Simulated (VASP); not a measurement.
An input for the unnamed code (written as the equivalent of a VASP run, and not itself run):

Unnamed-code input:
```yaml
crystal:
  lattice:
    - [0.0000000, 2.1830267, 2.1830267]
    - [2.1830267, 0.0000000, 2.1830267]
    - [2.1830267, 2.1830267, 0.0000000]
  atoms:
    - { symbol: Nb, position: [0.0000000, 0.0000000, 0.0000000] }
    - { symbol: N, position: [0.5000000, 0.5000000, 0.5000000] }
kpoints:
  mp_grid: { grid: [14, 14, 14] }
hamiltonian:
  xc: r2scan
  pseudopotentials: { kind: paw }
scf:
  occupations: { method: methfessel_paxton, width: 0.1 }
  max_iter: 100
output: { forces: true, stress: true, eigenvalues: true }
```

Problem. Translate this input to VASP (INCAR, KPOINTS, POSCAR, choice of POTCAR).

Solution. This is not unique; one that fits is 
KPOINTS:
```
Automatic mesh
0
Gamma
14 14 14
0 0 0
```

### POSCAR
```
NbN
1
    0.0000000000     2.1830267181     2.1830267181
    2.1830267181     0.0000000000     2.1830267181
    2.1830267181     2.1830267181     0.0000000000
Nb N
1 1
Direct
  0.0000000000   0.0000000000   0.0000000000
  0.5000000000   0.5000000000   0.5000000000
```

### INCAR
```
SYSTEM  =  NbN
PREC  =  Accurate; ENCUT  =  520; LREAL  =  .False.
LASPH  =  .True.
EDIFF  =  1E-7; NELM  =  100; ALGO  =  Normal
LMAXMIX  =  4; LMIXTAU  =  .True.
ISMEAR  =  1; SIGMA  =  0.1
METAGGA  =  R2SCAN
ISIF  =  2
LWAVE  =  .False.; LCHARG  =  .False.
```

POTCAR, in this order: Nb_sv N (PBE.64 set). Program: vasp_std.

What does not carry over: each code has its own PAW files, so the cut-off isn't converted (ENCUT is set for VASP's; basis.ecutwfc is left out, and the unnamed code then takes the one that its files recommend); the unnamed code stops its SCF on the density residual and VASP on the energy change (EDIFF).

The compound is NbN in the rock salt structure, the cubic δ form, which competes with hexagonal ones. This cell is one point of a volume scan, at 0.97 of the reference volume.
